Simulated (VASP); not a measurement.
OSZICAR of a VASP run on ZnCu$_{2}$GeS$_{4}$ (space group I-4):

File OSZICAR:
```
       N       E                     dE             d eps       ncg     rms          rms(c)
DAV:   1     0.593627454361E+03    0.59363E+03   -0.23466E+04  1377   0.192E+03
DAV:   2     0.716129492493E+02   -0.52201E+03   -0.50668E+03  1204   0.550E+02
DAV:   3    -0.282125469591E+02   -0.99825E+02   -0.97653E+02  1484   0.182E+02
DAV:   4    -0.352972096116E+02   -0.70847E+01   -0.69846E+01  1496   0.538E+01
DAV:   5    -0.356927886766E+02   -0.39558E+00   -0.39451E+00  1792   0.128E+01    0.202E+01
DAV:   6    -0.365035596033E+02   -0.81077E+00   -0.56751E+01  1781   0.118E+02    0.147E+01
DAV:   7    -0.327909693431E+02    0.37126E+01   -0.14588E+01  1544   0.101E+02    0.891E+00
DAV:   8    -0.332813907692E+02   -0.49042E+00   -0.86166E+00  1872   0.382E+01    0.565E+00
DAV:   9    -0.330347427723E+02    0.24665E+00   -0.32477E+00  1693   0.304E+01    0.148E+00
DAV:  10    -0.330022351687E+02    0.32508E-01   -0.26064E-01  1728   0.101E+01    0.399E-01
DAV:  11    -0.330047262220E+02   -0.24911E-02   -0.40904E-02  1920   0.281E+00    0.337E-01
DAV:  12    -0.330052884197E+02   -0.56220E-03   -0.50810E-03  1848   0.139E+00    0.140E-01
DAV:  13    -0.330054745536E+02   -0.18613E-03   -0.11767E-03  1616   0.375E-01    0.107E-01
DAV:  14    -0.330053301137E+02    0.14444E-03   -0.38237E-04  1888   0.344E-01    0.600E-02
DAV:  15    -0.330053474721E+02   -0.17358E-04   -0.11204E-04  1336   0.626E-02    0.359E-02
DAV:  16    -0.330053277491E+02    0.19723E-04   -0.99289E-05  1816   0.181E-01    0.691E-03
DAV:  17    -0.330053307066E+02   -0.29575E-05   -0.23392E-05  1616   0.324E-02    0.653E-03
DAV:  18    -0.330053303694E+02    0.33722E-06   -0.38698E-07   728   0.116E-02
   1 F= -.33005330E+02 E0= -.32998006E+02  d E =-.146489E-01
```

**Question.** Which electronic solver shows in the log?

**Answer.** It is blocked Davidson (ALGO = Normal, or the opening steps of other solvers). The INCAR had ALGO = Normal.

**Question.** Can the final energy be trusted as converged?

**Answer.** Self-consistency was reached, but the log can't show whether the energy is converged in cutoff and k-mesh. It stopped with EDIFF = 1E-6, NELM = 100 (PBE GGA, plane waves, VASP's PBE PAW potentials (set 64)).

The structure was generated: ZnCu2GeS4 was put into an ordered model structure, which need not be its known phase. The cell was not relaxed at this level. Its lattice was scaled by 0.98 before the run, which puts its volume 5.9 % below that of the generated structure.
